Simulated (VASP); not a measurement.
Input:

```
CELL_PARAMETERS angstrom
      4.43695     2.21848     2.21848
      2.21848     4.43695     2.21848
      2.21848     2.21848     4.43695
ATOMIC_POSITIONS crystal
  Fe 0.00000 0.00000 0.00000
  Fe 0.50000 0.50000 0.50000
  O  0.25000 0.25000 0.25000
  O  0.75000 0.75000 0.75000
```
Starting moments (μB, in the order of the record's atoms Fe Fe O O): 4.0 -4.0 0.0 0.0.

Method: PBE GGA, VASP's PBE PAW potentials (set 64) (plane waves; VASP 6.6.1). Run with 400 eV cut-off, 7×7×7 Γ-centred mesh, Fermi-Dirac smearing of 0.010 eV, potentials Fe O.

At this cut-off the stress carries a Pulay error, which pulls relaxed volumes low. Energy and stress use the plane-wave basis of the starting cell.

Task: The ions, cell shape and volume are relaxed. Predict the relaxed structure.

Result: 
```
CELL_PARAMETERS angstrom
      4.43862     2.39779     2.39779
      2.39779     4.43862     2.39779
      2.39779     2.39779     4.43862
ATOMIC_POSITIONS crystal
  Fe 0.00000 0.00000 0.00000
  Fe 0.50000 0.50000 0.50000
  O  0.25000 0.25000 0.25000
  O  0.75000 0.75000 0.75000
```
Space group R-3m (166), at a tolerance of 0.03 Å. The cell ends with 0.00 μB, on the sites 3.40 -3.40 0.00 0.00 μB.

Task: How do energy and volume change from the first to the last step?

Result: The energy (σ→0) changes by -100.8 meV/atom and the volume by -11.9 %, in 11 ionic steps.

The structure is a typed FeO crystal. This run relaxes it. Symmetry was kept, so distortions that lower it aren't found. The k-mesh is coarse (spacing up to 0.36 per Å, 2π included), so the numbers may not be converged in it. The run is one of a series of settings (EDIFFG = -0.01, IBRION = 2, ISIF = 3, NSW = 50 against the base run), some of them coarse on purpose.
